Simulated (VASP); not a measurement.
All values below come from PW91 GGA, VASP's PBE PAW potentials (set 64) (plane waves; VASP).

A VASP calculation is set up with these files.

### KPOINTS
```
k-points along high-symmetry lines
15
Line-mode
Reciprocal
  0.000000   0.000000   0.000000 ! GAMMA
  0.500000   0.000000   0.500000 ! X

  0.500000   0.000000   0.500000 ! X
  0.625000   0.250000   0.625000 ! U

  0.375000   0.375000   0.750000 ! K
  0.000000   0.000000   0.000000 ! GAMMA

  0.000000   0.000000   0.000000 ! GAMMA
  0.500000   0.500000   0.500000 ! L

  0.500000   0.500000   0.500000 ! L
  0.500000   0.250000   0.750000 ! W

  0.500000   0.250000   0.750000 ! W
  0.500000   0.000000   0.500000 ! X
```

POSCAR:
```
Ag
1
    0.0000000000     2.0733022365     2.0733022365
    2.0733022365     0.0000000000     2.0733022365
    2.0733022365     2.0733022365     0.0000000000
Ag
1
Direct
  0.0000000000   0.0000000000   0.0000000000
```

### INCAR
```
SYSTEM=Ag
PREC=Accurate; ENCUT=520; LREAL=.FALSE.
LASPH=.TRUE.; ICHARG=11
EDIFF=1E-7; NELM=100; ALGO=Normal
LMAXMIX=4
ISMEAR=0; SIGMA=0.05
GGA=91
LWAVE=.FALSE.; LCHARG=.FALSE.; LORBIT=11
```

POTCAR, in this order: Ag (PBE.64 set). Program: vasp_std. Read from the step before: CHGCAR.

The run wrote:

**OSZICAR**
```
       N       E                     dE             d eps       ncg     rms          rms(c)
DAV:   1     0.459624586510E+02    0.45962E+02   -0.56955E+03  1660   0.110E+03
DAV:   2    -0.290406556886E+01   -0.48867E+02   -0.46279E+02  1647   0.208E+02
DAV:   3    -0.326712736397E+01   -0.36306E+00   -0.36276E+00  1904   0.220E+01
DAV:   4    -0.326796946936E+01   -0.84211E-03   -0.84207E-03  1909   0.952E-01
DAV:   5    -0.326797681772E+01   -0.73484E-05   -0.73478E-05  1871   0.746E-02
DAV:   6    -0.326797689926E+01   -0.81533E-07   -0.80965E-07  1878   0.664E-03
   1 F= -.32679769E+01 E0= -.32676229E+01  d E =-.707976E-03
```

**OUTCAR**
```
 val. band max:        9.0271572147   @ k =   0.5000   0.4107   0.5893

 cond. band min:       9.0383510095   @ k =   0.2946   0.2946   0.5893



 k-point     1 :       0.0000    0.0000    0.0000
  band No.  band energies     occupation
      1       0.3556      2.00000
      2       3.1259      2.00000
      3       3.1259      2.00000
      4       3.1259      2.00000
      5       4.0842      2.00000
      6       4.0842      2.00000
      7      23.7509      0.00000
      8      27.0246      0.00000
      9      27.0246      0.00000

 k-point     2 :       0.0357    0.0000    0.0357
  band No.  band energies     occupation
      1       0.4073      2.00000
      2       3.1064      2.00000
      3       3.1442      2.00000
      4       3.1442      2.00000
      5       4.0646      2.00000
      6       4.0926      2.00000
      7      23.7634      0.00000
      8      26.8066      0.00000
      9      26.8801      0.00000

 k-point     3 :       0.0714    0.0000    0.0714
  band No.  band energies     occupation
      1       0.5604      2.00000
      2       3.0493      2.00000
      3       3.1984      2.00000
      4       3.1984      2.00000
      5       4.0087      2.00000
      6       4.1176      2.00000
      7      23.7993      0.00000
      8      26.2919      0.00000
      9      26.4516      0.00000

 k-point     4 :       0.1071    0.0000    0.1071
  band No.  band energies     occupation
      1       0.8084      2.00000
      2       2.9585      2.00000
      3       3.2874      2.00000
      4       3.2874      2.00000
      5       3.9258      2.00000
      6       4.1579      2.00000
      7      23.8551      0.00000
      8      25.6925      0.00000
      9      25.7741      0.00000

 k-point     5 :       0.1429    0.0000    0.1429
  band No.  band energies     occupation
      1       1.1361      2.00000
      2       2.8398      2.00000
      3       3.4096      2.00000
      4       3.4096      2.00000
...
```

The density is held fixed in this step, so its total energy and stress have no physical meaning. The occupations come from filling only the k-points on the path, so the small gap between the printed band edges is an artefact of that sampling: silver is a metal.

The compound is Ag in the fcc structure. It was relaxed first.
